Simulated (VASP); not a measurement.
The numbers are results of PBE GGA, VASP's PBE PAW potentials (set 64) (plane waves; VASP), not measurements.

VASP ran on this input.

INCAR:
```
ALGO  =  Exact
EDIFF  =  1E-8
ENCUT  =  500
GGA  =  PE
ISMEAR  =  0
LASPH  =  .True.
LCHARG  =  .False.
LOPTICS  =  .True.
LREAL  =  .False.
LWAVE  =  .True.
NBANDS  =  64
NELM  =  1
PREC  =  Normal
SIGMA  =  0.01
SYSTEM  =  AlN
```

**POSCAR**
```
AlN
1
    0.0000000000     2.1900000000     2.1900000000
    2.1900000000     0.0000000000     2.1900000000
    2.1900000000     2.1900000000     0.0000000000
Al N
1 1
Direct
  0.0000000000   0.0000000000   0.0000000000
  0.2500000000   0.2500000000   0.2500000000
```

**KPOINTS**
```
Automatic mesh
0
Gamma
4 4 4
0 0 0
```

POTCAR, in this order: Al_GW N_GW_new (PBE.64 set). Program: vasp_std. Read from the step before: WAVECAR.

What VASP printed:

OSZICAR:
```
       N       E                     dE             d eps       ncg     rms          rms(c)
DIA:   1    -0.148319915814E+02   -0.14832E+02    0.00000E+00     0   0.000E+00
   1 F= -.14831992E+02 E0= -.14831992E+02  d E =-.429525-122
 imaginary and real dielectric function
```

### OUTCAR
```


 plasma frequency squared (from intraband transitions) (eV^2)
  --------------------------------------------------------------------------------------
       0.000       0.000       0.000
      -0.000       0.000      -0.000
      -0.000       0.000       0.000

 plasma frequency squared (from interband transitions, int dw w eps(2)(w)) (eV^2)
  --------------------------------------------------------------------------------------
     519.123       0.000       0.000      -0.000      -0.000       0.000
       0.000       0.000     519.123       0.000       0.000      -0.000
      -0.000      -0.000       0.000       0.000     519.123       0.000
```
(Selected blocks of OUTCAR.)

File OUTCAR:
```
 val. band max:        5.6078633578   @ k =   0.0000   0.0000   0.0000

 cond. band min:       8.8892846851   @ k =   0.5000   0.5000   0.0000



 k-point     1 :       0.0000    0.0000    0.0000
  band No.  band energies     occupation
      1      -9.3395      2.00000
      2       5.6078      2.00000
      3       5.6079      2.00000
      4       5.6079      2.00000
      5       9.7150      0.00000
      6      18.0442      0.00000
      7      18.0442      0.00000
      8      18.0442      0.00000
      9      23.1889      0.00000
     10      23.1889      0.00000
     11      24.5785      0.00000
     12      24.5785      0.00000
     13      24.5785      0.00000
     14      26.6189      0.00000
     15      31.4568      0.00000
     16      39.9357      0.00000
     17      39.9358      0.00000
     18      39.9358      0.00000
     19      49.9906      0.00000
     20      49.9906      0.00000
     21      49.9906      0.00000
     22      51.6397      0.00000
     23      51.6397      0.00000
     24      55.5024      0.00000
     25      55.5024      0.00000
     26      55.5024      0.00000
     27      64.9103      0.00000
     28      67.5083      0.00000
     29      67.5083      0.00000
     30      67.5083      0.00000
     31      70.9031      0.00000
     32      70.9031      0.00000
     33      70.9031      0.00000
     34      70.9451      0.00000
     35      70.9451      0.00000
     36      75.8868      0.00000
     37      75.8868      0.00000
     38      76.1583      0.00000
     39      78.3172      0.00000
     40      78.3172      0.00000
     41      78.3172      0.00000
     42      79.6269      0.00000
     43      79.6269      0.00000
     44      79.6269      0.00000
     45      80.4631      0.00000
     46      80.4631      0.00000
     47      80.4631      0.00000
     48      82.4247      0.00000
     49      82.4247      0.00000
     50      82.4247      0.00000
     51      85.6634      0.00000
     52      85.6634      0.00000
...
```

This step starts from the orbitals of the step before and diagonalises the Hamiltonian once, to get many empty bands. It does not iterate to self-consistency itself, so its total energy is only as good as those starting orbitals.

The compound is AlN in the zinc blende structure, a metastable form; wurtzite is the usual one. The cell was not relaxed at this level. The k-mesh is coarse (spacing up to 0.62 per Å, 2π included), so the numbers may not be converged in it.
